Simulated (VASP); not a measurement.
OSZICAR of a VASP run on a free Bi atom, restarted from the orbitals of an earlier run (WAVECAR), hence the few steps:

### OSZICAR
```
       N       E                     dE             d eps       ncg     rms           ort
SDA:   1    -0.135989470752E+01   -0.13599E+01    0.00000E+00    13   0.394E-08   0.000E+00
CGA:   2    -0.135989470894E+01   -0.14172E-08   -0.16626E-08    13   0.331E-09  -0.362E-09
   1 F= -.13598947E+01 E0= -.13598947E+01  d E =-.597201E-16  mag=     3.0000
```

**Question.** Which electronic solver shows in the log?

**Answer.** It is steepest descent (the opening step of the all-band solvers) and then all-band conjugate gradients (ALGO = All or Conjugate). The INCAR had ALGO = All.

**Question.** How was spin treated?

**Answer.** Collinear spin (ISPIN = 2): the summary line carries one mag value, 3.00 μB in the cell.

**Question.** Can the final energy be trusted as converged?

**Answer.** The calculation finished and met its thresholds. It stopped with EDIFF = 1E-6, NELM = 200 (PBE GGA, plane waves, VASP's PBE PAW potentials (set 64)). The moment of 3 μB is what Hund's rule gives for the half-filled 6p shell. Spin–orbit coupling, which is strong in Bi, was left out.

The cell is a free atom in a box. The total moment is imposed (NUPDOWN = 3), at the value for three unpaired 6p electrons.
